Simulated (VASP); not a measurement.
An input for the unnamed code (written as the equivalent of a VASP run, and not itself run):

Unnamed-code input:
```yaml
crystal:
  lattice:
    - [0.0000000, 3.3428534, 3.3262223]
    - [3.3428534, 0.0000000, 3.3262223]
    - [3.3428534, 3.3428534, 0.0000000]
  atoms:
    - { symbol: Sn, position: [0.0000000, 0.0000000, 0.0000000] }
    - { symbol: Sn, position: [0.2500000, 0.2500000, 0.2500000] }
kpoints:
  mp_grid: { grid: [10, 10, 10] }
hamiltonian:
  xc: pbe
  pseudopotentials: { kind: paw }
scf:
  occupations: { method: methfessel_paxton, width: 0.1 }
  max_iter: 100
output: { forces: true, stress: true, eigenvalues: true }
```

### Question
Translate this input to VASP (INCAR, KPOINTS, POSCAR, choice of POTCAR).

### Answer
Several could match; the one computed here: 
File KPOINTS:
```
kpoints
0
Gamma
 10 10 10
```

**INCAR**
```
LREAL  =  .FALSE.
LASPH  =  .TRUE.   ! aspherical one-centre terms
SIGMA  =  0.1
LMAXMIX  =  4
EDIFF  =  1E-7   ! SCF stop (eV)
LCHARG  =  .FALSE.
PREC  =  Accurate
ISIF  =  2
SYSTEM  =  Sn
ISMEAR  =  1
ENCUT  =  480   ! plane-wave cut-off (eV)
NELM  =  100   ! most electronic steps
ALGO  =  Normal   ! blocked Davidson
GGA  =  PE   ! PBE
LWAVE  =  .FALSE.
```

File POSCAR:
```
Sn
1
    0.0000000000     3.3428533852     3.3262222738
    3.3428533852     0.0000000000     3.3262222738
    3.3428533852     3.3428533852     0.0000000000
Sn
2
Direct
  0.0000000000   0.0000000000   0.0000000000
  0.2500000000   0.2500000000   0.2500000000
```

POTCAR, in this order: Sn_d (PBE.64 set). Program: vasp_std.

The two are equivalent in intent, not identical: each code has its own PAW files, so the cut-off isn't converted (ENCUT is set for VASP's; basis.ecutwfc is left out, and the unnamed code then takes the one that its files recommend); the unnamed code stops its SCF on the density residual and VASP on the energy change (EDIFF).

The compound is Sn in the diamond structure, grey tin, stable below 13 °C. This cell was strained or had an atom moved on purpose.
